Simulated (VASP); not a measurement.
Level of theory: PBE GGA with D4 dispersion, VASP's PBE PAW potentials (set 64) (plane waves; VASP).

VASP input:

**INCAR**
```
ALGO = Normal
EDIFF = 1E-6
EDIFFG = -0.02
ENCUT = 520
GGA = PE
IBRION = 2
ISIF = 3
ISMEAR = 1
IVDW = 13
LASPH = .TRUE.
LCHARG = .FALSE.
LMAXMIX = 4
LREAL = .FALSE.
LWAVE = .FALSE.
NELM = 100
NSW = 60
PREC = Accurate
SIGMA = 0.1
SYSTEM = TiS2
```

POSCAR:
```
TiS2
1.0
  1.6824185864  -2.9140348295   0.0000000000
  1.6824185864   2.9140348295   0.0000000000
  0.0000000000   0.0000000000   5.7051612407
Ti S
1 2
direct
  0.0000000000   0.0000000000   0.0000000000
  0.3333330000   0.6666670000   0.2512130635
  0.6666670000   0.3333330000   0.7487869365
```

File KPOINTS:
```
Automatic mesh
0
Gamma
9 9 5
0 0 0
```

POTCAR, in this order: Ti_sv S (PBE.64 set). Program: vasp_std.

The resulting files:

File OUTCAR:
```
 ion  position               nearest neighbor table
   1  0.000  0.000  0.000-   2 2.41   3 2.41   3 2.41   2 2.41   3 2.41   2 2.41
   2  0.333  0.667  0.251-   1 2.41   1 2.41   1 2.41
   3  0.667  0.333  0.749-   1 2.41   1 2.41   1 2.41
  LATTYP: Found a hexagonal cell.
 ALAT       =     3.3648374831
 C/A-ratio  =     1.6955235637
 Subroutine PRICEL returns:
 Original cell was already a primitive cell.
 Subroutine GETGRP returns: Found 12 space group operations
The static configuration has the point symmetry D_3d.
The dynamic configuration has the point symmetry D_3d.
 Subroutine INISYM returns: Found 12 space group operations
 Subroutine IBZKPT returns following result:
 Found     50 irreducible k-points:

 Following reciprocal coordinates:
            Coordinates               Weight
  0.000000  0.000000  0.000000      1.000000
  0.111111 -0.000000  0.000000      6.000000
  0.222222  0.000000  0.000000      6.000000
  0.333333 -0.000000  0.000000      6.000000
  0.444444  0.000000  0.000000      6.000000
  0.111111  0.111111  0.000000      6.000000
  0.222222  0.111111  0.000000     12.000000
...
```

OSZICAR:
```
       N       E                     dE             d eps       ncg     rms          rms(c)
DAV:   1     0.204541286637E+03    0.20454E+03   -0.11787E+04  1600   0.151E+03
DAV:   2    -0.210660246968E+01   -0.20665E+03   -0.20448E+03  1736   0.382E+02
DAV:   3    -0.230569635150E+02   -0.20950E+02   -0.20782E+02  2608   0.109E+02
DAV:   4    -0.235574828188E+02   -0.50052E+00   -0.50029E+00  1968   0.176E+01
DAV:   5    -0.235802093245E+02   -0.22727E-01   -0.22725E-01  2632   0.319E+00    0.151E+01
DAV:   6    -0.210150549440E+02    0.25652E+01   -0.41096E+01  2224   0.524E+01    0.114E+01
DAV:   7    -0.201829656502E+02    0.83209E+00   -0.20805E+01  2288   0.328E+01    0.593E+00
DAV:   8    -0.199920712125E+02    0.19089E+00   -0.41519E+00  2056   0.162E+01    0.309E+00
DAV:   9    -0.199118319810E+02    0.80239E-01   -0.63204E-01  2144   0.638E+00    0.578E-01
DAV:  10    -0.199127472843E+02   -0.91530E-03   -0.15545E-02  1760   0.111E+00    0.358E-01
DAV:  11    -0.199150742344E+02   -0.23270E-02   -0.14779E-02  2544   0.846E-01    0.357E-01
DAV:  12    -0.199129291056E+02    0.21451E-02   -0.14411E-02  2368   0.840E-01    0.617E-02
DAV:  13    -0.199129878509E+02   -0.58745E-04   -0.27595E-04  1864   0.139E-01    0.388E-02
DAV:  14    -0.199129722056E+02    0.15645E-04   -0.78850E-05  2304   0.735E-02    0.102E-02
DAV:  15    -0.199129715050E+02    0.70061E-06   -0.12223E-05  1976   0.215E-02    0.776E-03
DAV:  16    -0.199129714779E+02    0.27070E-07   -0.61443E-07  1120   0.625E-03
   1 F= -.20849685E+02 E0= -.20849824E+02  d E =-.208497E+02
       N       E                     dE             d eps       ncg     rms          rms(c)
DAV:   1    -0.199131988425E+02   -0.22734E-03   -0.40927E-02  1624   0.253E+00    0.241E-01
DAV:   2    -0.199130677836E+02    0.13106E-03   -0.18961E-02  2120   0.110E+00    0.240E-01
DAV:   3    -0.199122049066E+02    0.86288E-03   -0.71872E-03  2152   0.619E-01    0.804E-02
DAV:   4    -0.199120976076E+02    0.10730E-03   -0.45007E-04  2240   0.188E-01    0.222E-02
DAV:   5    -0.199121007682E+02   -0.31607E-05   -0.29990E-05  1928   0.422E-02    0.191E-02
DAV:   6    -0.199121024114E+02   -0.16432E-05   -0.48893E-06  2024   0.176E-02    0.772E-03
DAV:   7    -0.199121032490E+02   -0.83761E-06   -0.12060E-06  1000   0.942E-03
   2 F= -.20849971E+02 E0= -.20850096E+02  d E =-.285507E-03
       N       E                     dE             d eps       ncg     rms          rms(c)
DAV:   1    -0.199118747148E+02    0.22770E-03   -0.37550E-03  1608   0.766E-01    0.725E-02
DAV:   2    -0.199118643268E+02    0.10388E-04   -0.17251E-03  2136   0.333E-01    0.722E-02
DAV:   3    -0.199117846229E+02    0.79704E-04   -0.64390E-04  2160   0.186E-01    0.238E-02
DAV:   4    -0.199117752423E+02    0.93806E-05   -0.40019E-05  2232   0.555E-02    0.679E-03
DAV:   5    -0.199117758376E+02   -0.59529E-06   -0.26910E-06  1824   0.126E-02
   3 F= -.20849990E+02 E0= -.20850109E+02  d E =-.304826E-03
       N       E                     dE             d eps       ncg     rms          rms(c)
DAV:   1    -0.199143981657E+02   -0.26229E-02   -0.54410E-02  1616   0.288E+00    0.270E-01
DAV:   2    -0.199137646783E+02    0.63349E-03   -0.37192E-03  1672   0.658E-01    0.124E-01
DAV:   3    -0.199135023442E+02    0.26233E-03   -0.12715E-03  2080   0.250E-01    0.524E-02
DAV:   4    -0.199135045815E+02   -0.22372E-05   -0.45894E-04  2328   0.151E-01    0.405E-02
DAV:   5    -0.199134936350E+02    0.10946E-04   -0.84251E-05  2096   0.768E-02    0.185E-02
DAV:   6    -0.199134958270E+02   -0.21920E-05   -0.13003E-05  2600   0.244E-02    0.920E-03
DAV:   7    -0.199134955248E+02    0.30226E-06   -0.24101E-06  1512   0.150E-02
   4 F= -.20850112E+02 E0= -.20850210E+02  d E =-.122362E-03
```

### OUTCAR
```
------------------------ aborting loop because EDIFF is reached ----------------------------------------
  Edisp (eV):   -0.93662
  FORCE on cell =-STRESS in cart. coord.  units (eV):
  Direction    XX          YY          ZZ          XY          YZ          ZX
  --------------------------------------------------------------------------------------
  Total      -0.03796    -0.03796    -0.04777     0.00000     0.00000     0.00000
  in kB      -1.08662    -1.08662    -1.36738     0.00000     0.00000     0.00000
  external pressure =       -1.18 kB  Pullay stress =        0.00 kB
  volume of cell :       55.97
      direct lattice vectors                 reciprocal lattice vectors
     1.686623734 -2.921318361 -0.000000000     0.296450234 -0.171155601 -0.000000000
     1.686623734  2.921318361  0.000000000     0.296450234  0.171155601  0.000000000
    -0.000000000 -0.000000000  5.680002861     0.000000000 -0.000000000  0.176056249
  FREE ENERGIE OF THE ION-ELECTRON SYSTEM (eV)
  ---------------------------------------------------
  free  energy   TOTEN  =       -20.8501123547 eV

  energy  without entropy=      -20.8504046870  energy(sigma->0) =      -20.85020980

 reached required accuracy - stopping structural energy minimisation
```
(Selected blocks of OUTCAR.)

File CONTCAR:
```
TiS2
   1.00000000000000
     1.6866237336722438   -2.9213183609177511   -0.0000000000000000
     1.6866237336722438    2.9213183609177511    0.0000000000000000
    -0.0000000000000000   -0.0000000000000000    5.6800028614202196
  Ti              S
     1     2
Direct
     0.0000000000000000    1.0000000000000000    0.0000000000000000
     0.3333330000000032    0.6666669999999968    0.2512270575340436
     0.6666669999999968    0.3333330000000032    0.7487729424659565
```

The compound is TiS2 in the 1T layered structure. This run relaxes it. Symmetry was kept, so distortions that lower it aren't found. The start is the result of an earlier pass.
